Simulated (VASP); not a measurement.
Output of a VASP run:

File OUTCAR:
```
 ion  position               nearest neighbor table
   1  0.000  0.000  0.000-   2 3.33   2 3.33   2 3.33   2 3.33   2 3.33   2 3.33   2 3.33   2 3.33
  LATTYP: Found a simple cubic cell.
 ALAT       =     3.8400000000
 Subroutine PRICEL returns:
 Original cell was already a primitive cell.
 Subroutine GETGRP returns: Found 48 space group operations
The static configuration has the point symmetry O_h .
The dynamic configuration has the point symmetry O_h .
 Subroutine INISYM returns: Found 48 space group operations
 Subroutine IBZKPT returns following result:
 Found     20 irreducible k-points:

 Following reciprocal coordinates:
            Coordinates               Weight
  0.000000  0.000000  0.000000      1.000000
  0.166667  0.000000  0.000000      6.000000
  0.333333  0.000000  0.000000      6.000000
  0.500000  0.000000  0.000000      3.000000
  0.166667  0.166667  0.000000     12.000000
  0.333333  0.166667  0.000000     24.000000
  0.500000  0.166667  0.000000     12.000000
  0.333333  0.333333  0.000000     12.000000
  0.500000  0.333333  0.000000     12.000000
  0.500000  0.500000  0.000000      3.000000
  0.166667  0.166667  0.166667      8.000000
  0.333333  0.166667  0.166667     24.000000
  0.500000  0.166667  0.166667     12.000000
  0.333333  0.333333  0.166667     24.000000
  0.500000  0.333333  0.166667     24.000000
  0.500000  0.500000  0.166667      6.000000
  0.333333  0.333333  0.333333      8.000000
  0.500000  0.333333  0.333333     12.000000
  0.500000  0.500000  0.333333      6.000000
  0.500000  0.500000  0.500000      1.000000
   k-points           NKPTS =     20   k-points in BZ     NKDIM =     20   number of bands    NBANDS=     14
   number of dos      NEDOS =    301   number of ions     NIONS =      2
   total plane-waves  NPLWV =  27000
   dimension x,y,z NGX =    30 NGY =   30 NGZ =   30
   dimension x,y,z NGXF=    60 NGYF=   60 NGZF=   60
   ions per type =               1   1
   PREC   = accura    normal or accurate (medium, high low for compatibility)
   ISTART =      0    job   : 0-new  1-cont  2-samecut
   ICHARG =      2    charge: 1-file 2-atom 10-const
   ISPIN  =      1    spin polarized calculation?
   LNONCOLLINEAR =      F non collinear calculations
   LSORBIT =      F    spin-orbit coupling
   INIWAV =      1    electr: 0-lowe 1-rand  2-diag
   ENCUT  =  520.0 eV  38.22 Ry    6.18 a.u.   7.14  7.14  7.14*2*pi/ulx,y,z
   NELM   =    100;   NELMIN=  2; NELMDL= -5     # of ELM steps
   EDIFF  = 0.1E-05   stopping-criterion for ELM
   LREAL  =      F    real-space projection
   NLSPLINE    = F    spline interpolate recip. space projectors
   LMAXMIX     =    4 max onsite mixed and CHGCAR
   VOSKOWN=      0    Vosko Wilk Nusair interpolation
   EDIFFG = -.1E-01   stopping-criterion for IOM
   NSW    =     60    number of steps for IOM
   NBLOCK =      1;   KBLOCK =     60    inner block; outer block
   IBRION =      2    ionic relax: 0-MD 1-quasi-New 2-CG
   NFREE  =      1    steps in history (QN), initial steepest desc. (CG)
   ISIF   =      3    stress and relaxation
   ISYM   =      2    0-nonsym 1-usesym 2-fastsym
   TEIN   =    0.0    initial temperature
   TEBEG  =    0.0;   TEEND  =   0.0 temperature during run
   SMASS  =  -3.00    Nose mass-parameter (am)
   PSTRESS=    0.0 pullay stress
   NELECT =      20.0000    total number of electrons
   EFERMI =   0.00;   METHOD = LEGACY
   ISMEAR =     0;   SIGMA  =   0.05  broadening in eV -4-tet -1-fermi 0-gaus
   IALGO  =     38    algorithm
   LDIAG  =      T    sub-space diagonalisation (order eigenvalues)
   IMIX   =      4    mixing-type and parameters
     AMIX     =   0.40;   BMIX     =  1.00
     AMIX_MAG =   1.60;   BMIX_MAG =  1.00
     AMIN     =   0.10
   METAGGA = MS2    functional components
   VOSKOWN =     0    Vosko Wilk Nusair interpolation
   LHFCALC =     F    Hartree Fock is set to
   LHFONE  =     F    Hartree Fock one center treatment
   AEXX    =    0.0000 exact exchange contribution
...
```

OSZICAR:
```
...
DAV:   4    -0.405732261216E+01   -0.19462E-01   -0.19462E-01   638   0.393E+00
DAV:   5    -0.405753421140E+01   -0.21160E-03   -0.21160E-03   662   0.395E-01    0.496E+00
DAV:   6     0.101668174799E+02    0.14224E+02   -0.13592E+01   560   0.420E+01    0.467E+00
DAV:   7     0.871943954359E+01   -0.14474E+01   -0.14541E+00   560   0.146E+01    0.333E+00
DAV:   8     0.871941304059E+01   -0.26503E-04   -0.44300E-02   622   0.194E+00    0.240E+00
DAV:   9     0.874419373055E+01    0.24781E-01   -0.17220E-01   560   0.351E+00    0.480E-01
DAV:  10     0.887667525353E+01    0.13248E+00   -0.23036E-01   560   0.532E+00    0.405E-01
DAV:  11     0.885301972471E+01   -0.23656E-01   -0.29265E-01   560   0.584E+00    0.530E-01
DAV:  12     0.871564243474E+01   -0.13738E+00   -0.93601E-02   560   0.353E+00    0.952E-02
DAV:  13     0.871310096712E+01   -0.25415E-02   -0.51356E-03   560   0.804E-01    0.113E-01
DAV:  14     0.871471822971E+01    0.16173E-02   -0.89477E-04   578   0.324E-01    0.532E-02
DAV:  15     0.871209178863E+01   -0.26264E-02   -0.23645E-03   560   0.519E-01    0.268E-02
DAV:  16     0.871202297285E+01   -0.68816E-04   -0.29266E-05   614   0.448E-02    0.263E-02
DAV:  17     0.871198922985E+01   -0.33743E-04   -0.25987E-05   578   0.443E-02    0.146E-02
DAV:  18     0.871198424145E+01   -0.49884E-05   -0.83715E-06   572   0.338E-02    0.611E-03
DAV:  19     0.871198162377E+01   -0.26177E-05   -0.94221E-07   426   0.112E-02    0.395E-03
DAV:  20     0.871198127823E+01   -0.34554E-06   -0.14051E-07   298   0.388E-03
   1 F= 0.87119813E+01 E0= 0.87119813E+01  d E =0.871198E+01
       N       E                     dE             d eps       ncg     rms          rms(c)
DAV:   1     0.866947028133E+01   -0.42511E-01   -0.89684E-01   560   0.839E+00    0.129E+00
DAV:   2     0.870532172030E+01    0.35851E-01   -0.79662E-02   560   0.242E+00    0.402E-01
DAV:   3     0.871013899039E+01    0.48173E-02   -0.24045E-02   560   0.140E+00    0.321E-01
DAV:   4     0.871083411453E+01    0.69512E-03   -0.31694E-03   560   0.595E-01    0.126E-01
DAV:   5     0.871002510678E+01   -0.80901E-03   -0.23435E-03   560   0.519E-01    0.270E-02
DAV:   6     0.870975757057E+01   -0.26754E-03   -0.18362E-04   560   0.134E-01    0.133E-02
DAV:   7     0.870974715320E+01   -0.10417E-04   -0.16825E-05   560   0.392E-02    0.477E-03
DAV:   8     0.870974887752E+01    0.17243E-05   -0.27737E-06   566   0.177E-02    0.321E-03
DAV:   9     0.870974723638E+01   -0.16411E-05   -0.41365E-07   328   0.698E-03    0.207E-03
DAV:  10     0.870974670233E+01   -0.53406E-06   -0.16517E-06   560   0.134E-02
   2 F= 0.87097467E+01 E0= 0.87097467E+01  d E =-.223458E-02
       N       E                     dE             d eps       ncg     rms          rms(c)
DAV:   1     0.870097805285E+01   -0.87692E-02   -0.19381E-01   560   0.391E+00    0.601E-01
DAV:   2     0.870858459630E+01    0.76065E-02   -0.16839E-02   560   0.111E+00    0.188E-01
DAV:   3     0.870964110125E+01    0.10565E-02   -0.52420E-03   560   0.655E-01    0.152E-01
DAV:   4     0.870978481117E+01    0.14371E-03   -0.71993E-04   560   0.285E-01    0.593E-02
DAV:   5     0.870957772311E+01   -0.20709E-03   -0.52327E-04   560   0.246E-01    0.125E-02
DAV:   6     0.870952493271E+01   -0.52790E-04   -0.37045E-05   560   0.596E-02    0.608E-03
DAV:   7     0.870952301030E+01   -0.19224E-05   -0.30767E-06   560   0.167E-02    0.228E-03
DAV:   8     0.870952368384E+01    0.67355E-06   -0.64986E-07   394   0.875E-03
   3 F= 0.87095237E+01 E0= 0.87095237E+01  d E =-.245759E-02
```

File OUTCAR:
```
------------------------ aborting loop because EDIFF is reached ----------------------------------------
  FORCE on cell =-STRESS in cart. coord.  units (eV):
  Direction    XX          YY          ZZ          XY          YZ          ZX
  --------------------------------------------------------------------------------------
  Total        0.0033344      0.0033344      0.0033344      0.0000000     -0.0000000     -0.0000000
  in kB        0.0965545      0.0965545      0.0965545      0.0000000     -0.0000000     -0.0000000
  external PRESSURE =       0.0965545 kB  Pullay stress =       0.0000000 kB
  volume of cell :       55.33
      direct lattice vectors                 reciprocal lattice vectors
     3.810533778  0.000000000 -0.000000000     0.262430425  0.000000000  0.000000000
     0.000000000  3.810533778  0.000000000     0.000000000  0.262430425  0.000000000
    -0.000000000  0.000000000  3.810533778     0.000000000  0.000000000  0.262430425
 POSITION                                       TOTAL-FORCE (eV/Angst)
 -----------------------------------------------------------------------------------
      0.00000      0.00000      0.00000        -0.000000      0.000000      0.000000
      1.90527      1.90527      1.90527         0.000000      0.000000      0.000000
 -----------------------------------------------------------------------------------
    total drift:                                0.000000      0.000000     -0.000000
  FREE ENERGIE OF THE ION-ELECTRON SYSTEM (eV)
  ---------------------------------------------------
  free  energy   TOTEN  =         8.7095236838 eV

  energy  without entropy=        8.7095236838  energy(sigma->0) =        8.70952368

 reached required accuracy - stopping structural energy minimisation
```
(Selected blocks of OUTCAR.)

### POSCAR
```
TlCl
1
    3.8400000000     0.0000000000     0.0000000000
    0.0000000000     3.8400000000     0.0000000000
    0.0000000000     0.0000000000     3.8400000000
Tl Cl
1 1
Direct
  0.0000000000   0.0000000000   0.0000000000
  0.5000000000   0.5000000000   0.5000000000
```

Question: Write an INCAR and KPOINTS that could have produced this output.

Answer: One answer among several that fit: the input of the run itself, MS2 meta-GGA, plane waves, VASP's PBE PAW potentials (set 64).

INCAR:
```
SYSTEM = TlCl
PREC = Accurate
ENCUT = 520
EDIFF = 1E-6
NELM = 100
ALGO = Normal
LREAL = .FALSE.
LASPH = .TRUE.
ISMEAR = 0
SIGMA = 0.05
METAGGA = MS2
LMIXTAU = .TRUE.
LMAXMIX = 4
LWAVE = .FALSE.
LCHARG = .FALSE.
IBRION = 2
ISIF = 3
NSW = 60
EDIFFG = -0.01
```

**KPOINTS**
```
Automatic mesh
0
Gamma
6 6 6
0 0 0
```

POTCAR, in this order: Tl_d Cl (PBE.64 set). Program: vasp_std.

Energy and stress use the plane-wave basis of the starting cell.

The compound is TlCl in the CsCl type structure. This run relaxes it. Symmetry was kept, so distortions that lower it aren't found.
